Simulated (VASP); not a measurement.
VASP runs on Tb (hcp) share one base input (PBE GGA, plane waves, VASP's PBE PAW potentials (set 64)) and change the settings named in each case.

**KPOINTS**
```
Automatic mesh
0
Gamma
11 11 6
0 0 0
```

### INCAR
```
# general
SYSTEM  = Tb
PREC    = Accurate
ENCUT   = 400
LREAL   = .FALSE.
LASPH   = .TRUE.

# electronic loop
EDIFF   = 1E-6
NELM    = 100
ALGO    = Normal
LMAXMIX = 6

# smearing
ISMEAR  = 1
SIGMA   = 0.1

# functional
GGA     = PE

# ions
ISIF    = 2

# output
LWAVE   = .FALSE.
LCHARG  = .FALSE.
```

### POSCAR
```
Tb
1
    1.7846020000    -3.1286030000     0.0000000000
    1.7846020000     3.1286030000     0.0000000000
    0.0000000000     0.0000000000     5.6184250000
Tb
2
Direct
  0.3333330000   0.6666670000   0.2500000000
  0.6742510000   0.3409170000   0.7500000000
```

POTCAR, in this order: Tb_3 (PBE.64 set). Program: vasp_std.

| change | E(σ→0) (eV/atom) | pressure (GPa) | largest force (eV/Å) | −TS (eV) |
|---|---|---|---|---|
| base run | -4.5545 | 1.36 | 0.030 | 0.0004 |
| ISMEAR = 0, SIGMA = 0.01 | -4.5542 | 1.39 | 0.023 | -0.0002 |
| SIGMA = 0.3 | -4.5527 | 1.34 | 0.033 | -0.0116 |
| ISMEAR = 0, SIGMA = 0.2 | -4.5541 | 1.41 | 0.034 | -0.0678 |
| ISMEAR = 2, SIGMA = 0.2 | -4.5544 | 1.34 | 0.032 | 0.0039 |
| ISMEAR = 2, SIGMA = 0.5 | -4.5520 | 1.38 | 0.034 | -0.0318 |
| ISMEAR = -1, SIGMA = 0.3 | -4.5714 | 2.23 | 0.036 | -0.8033 |
| ISMEAR = -5, SIGMA removed | -4.5527 | 1.35 | 0.036 | 0.0000 |
| ISMEAR = -4, SIGMA removed | -4.5295 | 1.51 | 0.035 | 0.0000 |
 The 4f electrons are frozen in the core of the lanthanide potential, so the 4f levels and their magnetism are missing. All runs are without spin polarisation.

Left out are runs that ran out of time, are held back, or changed the cell or the kind of run, fixed moments of cells without a moment, rows past the twelfth, gaps on odd meshes, pressures of charged cells and columns that move by less than the noise.

The compound is Tb in the hcp structure. The cell was not relaxed at this level, it is distorted from the ideal structure.
